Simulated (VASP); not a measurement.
Computed with PBEsol GGA, VASP's PBE PAW potentials (set 64) (plane waves; VASP).

VASP ran on this input.

File POSCAR:
```
CeO2
1
    0.0000000000     2.7337250000     2.7337250000
    2.7337250000     0.0000000000     2.7337250000
    2.7337250000     2.7337250000     0.0000000000
Ce O
1 2
Direct
  0.0000000000   0.0000000000   0.0000000000
  0.2500000000   0.2500000000   0.2500000000
  0.7500000000   0.7500000000   0.7500000000
```

KPOINTS:
```
Automatic mesh
0
Gamma
10 10 10
0 0 0
```

INCAR:
```
ALGO = Normal
SYSTEM = CeO2
LASPH = T
LORBIT = 11
PREC = Accurate
ISIF = 2   ! forces and stress, cell fixed
EDIFF = 1E-6
LCHARG = F
ISMEAR = 0
NELM = 100   ! most electronic steps
LWAVE = F
SIGMA = 0.05   ! width (eV)
GGA = PS   ! PBEsol
ENCUT = 400   ! plane-wave cut-off (eV)
LREAL = F
ISPIN = 2   ! spin-polarised
LMAXMIX = 6   ! l cut-off of mixed one-centre charges
```

POTCAR, in this order: Ce O (PBE.64 set). Program: vasp_std. The INCAR's line for the spin-polarised start is left out here.

At this cut-off the stress carries a Pulay error, which pulls relaxed volumes low. The run has a spin-polarised start. Other spin orders were not tried in this run.

Task: Estimate the energy per atom (σ→0), cell moment, pressure.

Result: 
```
Property                               Result
---------------------  ----------------------
energy per atom (σ→0)  -886.1 kJ/mol of atoms
cell moment                           0.00 μB
pressure                           -11.81 GPa
```

**OSZICAR**
```
...
DAV:  13    -0.275518329130E+02    0.34745E-02   -0.71121E-02  5192   0.262E+00    0.429E-01
DAV:  14    -0.275515207809E+02    0.31213E-03   -0.22937E-03  3584   0.426E-01    0.289E-01
DAV:  15    -0.275512650973E+02    0.25568E-03   -0.39948E-03  4256   0.574E-01    0.527E-02
DAV:  16    -0.275512559152E+02    0.91822E-05   -0.11243E-04  4416   0.103E-01    0.202E-02
DAV:  17    -0.275512563715E+02   -0.45636E-06   -0.65570E-05  4568   0.563E-02    0.222E-02
DAV:  18    -0.275512551998E+02    0.11717E-05   -0.98708E-06  3888   0.224E-02    0.644E-03
DAV:  19    -0.275512552248E+02   -0.25019E-07   -0.32492E-06  3256   0.121E-02
   1 F= -.27551255E+02 E0= -.27551255E+02  d E =-.241906E-16  mag=     0.0000
```

The structure comes from a computed database's CeO2 entry; how it stands against other phases isn't given here. The cell was not relaxed at this level. The run is one of a series of settings (ISPIN = 2, another spin-polarised start against the base run), some of them coarse on purpose.
